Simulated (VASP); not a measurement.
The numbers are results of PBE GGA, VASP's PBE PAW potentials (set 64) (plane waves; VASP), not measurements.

A VASP calculation is set up with these files.

File POSCAR:
```
TaC
1
    0.0000000000     2.2392783460     2.2392783460
    2.2392783460     0.0000000000     2.2392783460
    2.2392783460     2.2392783460     0.0000000000
Ta C
1 1
Direct
  0.0000000000   0.0000000000   0.0000000000
  0.5000000000   0.5000000000   0.5000000000
```

### KPOINTS
```
Automatic mesh
0
Gamma
16 16 16
0 0 0
```

### INCAR
```
! general
SYSTEM  = TaC
PREC    = Normal
ENCUT   = 450   ! plane-wave cut-off (eV)
LREAL   = .FALSE.
LASPH   = .TRUE.

! electronic loop
EDIFF   = 1E-5   ! SCF stop (eV)
NELM    = 100   ! most electronic steps
NELMIN  = 4
ALGO    = Fast   ! Davidson, then RMM-DIIS
LMAXMIX = 6   ! l cut-off of mixed one-centre charges

! smearing
ISMEAR  = 1
SIGMA   = 0.1

! functional
GGA     = PE   ! PBE

! ions
IBRION  = 2
NSW     = 20   ! most ionic steps
ISIF    = 2   ! forces and stress, cell fixed
EDIFFG  = -0.03

! output
LWAVE   = .FALSE.
LCHARG  = .FALSE.
```

POTCAR, in this order: Ta_pv C (PBE.64 set). Program: vasp_std.

Output

### OUTCAR
```
 ion  position               nearest neighbor table
   1  0.000  0.000  0.000-   2 2.24   2 2.24   2 2.24   2 2.24   2 2.24   2 2.24
   2  0.500  0.500  0.500-   1 2.24   1 2.24   1 2.24   1 2.24   1 2.24   1 2.24
  LATTYP: Found a face centered cubic cell.
 ALAT       =     4.4785566920
 Subroutine PRICEL returns:
 Original cell was already a primitive cell.
 Subroutine GETGRP returns: Found 48 space group operations
The static configuration has the point symmetry O_h .
The dynamic configuration has the point symmetry O_h .
 Subroutine INISYM returns: Found 48 space group operations
 Subroutine IBZKPT returns following result:
 Found    145 irreducible k-points:

 Following reciprocal coordinates:
            Coordinates               Weight
  0.000000  0.000000  0.000000      1.000000
  0.062500  0.000000  0.000000      8.000000
  0.125000  0.000000  0.000000      8.000000
  0.187500  0.000000  0.000000      8.000000
  0.250000  0.000000  0.000000      8.000000
  0.312500  0.000000  0.000000      8.000000
  0.375000  0.000000  0.000000      8.000000
  0.437500  0.000000  0.000000      8.000000
  0.500000  0.000000  0.000000      4.000000
  0.062500  0.062500  0.000000      6.000000
  0.125000  0.062500  0.000000     24.000000
  0.187500  0.062500  0.000000     24.000000
  0.250000  0.062500  0.000000     24.000000
  0.312500  0.062500  0.000000     24.000000
  0.375000  0.062500  0.000000     24.000000
  0.437500  0.062500  0.000000     24.000000
  0.500000  0.062500  0.000000     24.000000
 -0.437500  0.062500  0.000000     24.000000
 -0.375000  0.062500  0.000000     24.000000
 -0.312500  0.062500  0.000000     24.000000
 -0.250000  0.062500  0.000000     24.000000
 -0.187500  0.062500  0.000000     24.000000
 -0.125000  0.062500  0.000000     24.000000
 -0.062500  0.062500  0.000000     12.000000
  0.125000  0.125000  0.000000      6.000000
  0.187500  0.125000  0.000000     24.000000
  0.250000  0.125000  0.000000     24.000000
  0.312500  0.125000  0.000000     24.000000
  0.375000  0.125000  0.000000     24.000000
  0.437500  0.125000  0.000000     24.000000
  0.500000  0.125000  0.000000     24.000000
 -0.437500  0.125000  0.000000     24.000000
 -0.375000  0.125000  0.000000     24.000000
 -0.312500  0.125000  0.000000     24.000000
 -0.250000  0.125000  0.000000     24.000000
 -0.187500  0.125000  0.000000     24.000000
 -0.125000  0.125000  0.000000     12.000000
  0.187500  0.187500  0.000000      6.000000
  0.250000  0.187500  0.000000     24.000000
  0.312500  0.187500  0.000000     24.000000
   k-points           NKPTS =    145   k-points in BZ     NKDIM =    145   number of bands    NBANDS=     11
   number of dos      NEDOS =    301   number of ions     NIONS =      2
   total plane-waves  NPLWV =   4096
   dimension x,y,z NGX =    16 NGY =   16 NGZ =   16
   dimension x,y,z NGXF=    32 NGYF=   32 NGZF=   32
   ions per type =               1   1
   PREC   = normal    normal or accurate (medium, high low for compatibility)
   ISTART =      0    job   : 0-new  1-cont  2-samecut
   ICHARG =      2    charge: 1-file 2-atom 10-const
   ISPIN  =      1    spin polarized calculation?
   LNONCOLLINEAR =      F non collinear calculations
   LSORBIT =      F    spin-orbit coupling
   INIWAV =      1    electr: 0-lowe 1-rand  2-diag
   ENCUT  =  450.0 eV  33.07 Ry    5.75 a.u.   5.48  5.48  5.48*2*pi/ulx,y,z
   NELM   =    100;   NELMIN=  4; NELMDL= -5     # of ELM steps
   EDIFF  = 0.1E-04   stopping-criterion for ELM
   LREAL  =      F    real-space projection
   NLSPLINE    = F    spline interpolate recip. space projectors
   LMAXMIX     =    6 max onsite mixed and CHGCAR
...
```

File OSZICAR:
```
       N       E                     dE             d eps       ncg     rms          rms(c)
DAV:   1     0.714823665276E+02    0.71482E+02   -0.77168E+03  3190   0.119E+03
DAV:   2    -0.225271296834E+02   -0.94009E+02   -0.90247E+02  3575   0.301E+02
DAV:   3    -0.256367743379E+02   -0.31096E+01   -0.30095E+01  4044   0.494E+01
DAV:   4    -0.256870631806E+02   -0.50289E-01   -0.49875E-01  3778   0.566E+00
DAV:   5    -0.256880583349E+02   -0.99515E-03   -0.98858E-03  4048   0.599E-01    0.246E+01
RMM:   6    -0.221291416076E+02    0.35589E+01   -0.11408E+01  3348   0.227E+01    0.974E+00
RMM:   7    -0.222347907193E+02   -0.10565E+00   -0.17459E+00  3374   0.915E+00    0.524E+00
RMM:   8    -0.222189969445E+02    0.15794E-01   -0.19260E-01  3277   0.318E+00    0.654E-01
RMM:   9    -0.222089725092E+02    0.10024E-01   -0.97692E-02  3271   0.190E+00    0.210E-01
RMM:  10    -0.222094614470E+02   -0.48894E-03   -0.11784E-02  3317   0.849E-01    0.147E-01
RMM:  11    -0.222093141423E+02    0.14730E-03   -0.21692E-03  3360   0.357E-01    0.422E-02
RMM:  12    -0.222093346985E+02   -0.20556E-04   -0.29529E-04  3301   0.151E-01    0.303E-02
RMM:  13    -0.222093393337E+02   -0.46353E-05   -0.84209E-05  2686   0.753E-02
   1 F= -.22209339E+02 E0= -.22209392E+02  d E =-.222093E+02
```

OUTCAR:
```
------------------------ aborting loop because EDIFF is reached ----------------------------------------
  FORCE on cell =-STRESS in cart. coord.  units (eV):
  Direction    XX          YY          ZZ          XY          YZ          ZX
  --------------------------------------------------------------------------------------
  Total       -0.0335490     -0.0335490     -0.0335490     -0.0000000      0.0000000      0.0000000
  in kB       -2.3935133     -2.3935133     -2.3935133     -0.0000000      0.0000000      0.0000000
  external PRESSURE =      -2.3935133 kB  Pullay stress =       0.0000000 kB
  volume of cell :       22.46
      direct lattice vectors                 reciprocal lattice vectors
     0.000000000  2.239278346  2.239278346    -0.223286221  0.223286221  0.223286221
     2.239278346  0.000000000  2.239278346     0.223286221 -0.223286221  0.223286221
     2.239278346  2.239278346  0.000000000     0.223286221  0.223286221 -0.223286221
  FREE ENERGIE OF THE ION-ELECTRON SYSTEM (eV)
  ---------------------------------------------------
  free  energy   TOTEN  =       -22.2093393337 eV

  energy  without entropy=      -22.2094983760  energy(sigma->0) =      -22.20939235

 reached required accuracy - stopping structural energy minimisation
```
(Selected blocks of OUTCAR.)

At this cut-off the stress carries a Pulay error, which pulls relaxed volumes low.

The compound is TaC in the rock salt structure. It was relaxed first. The electron count is odd and the run is not spin-polarised, which forces a metal.
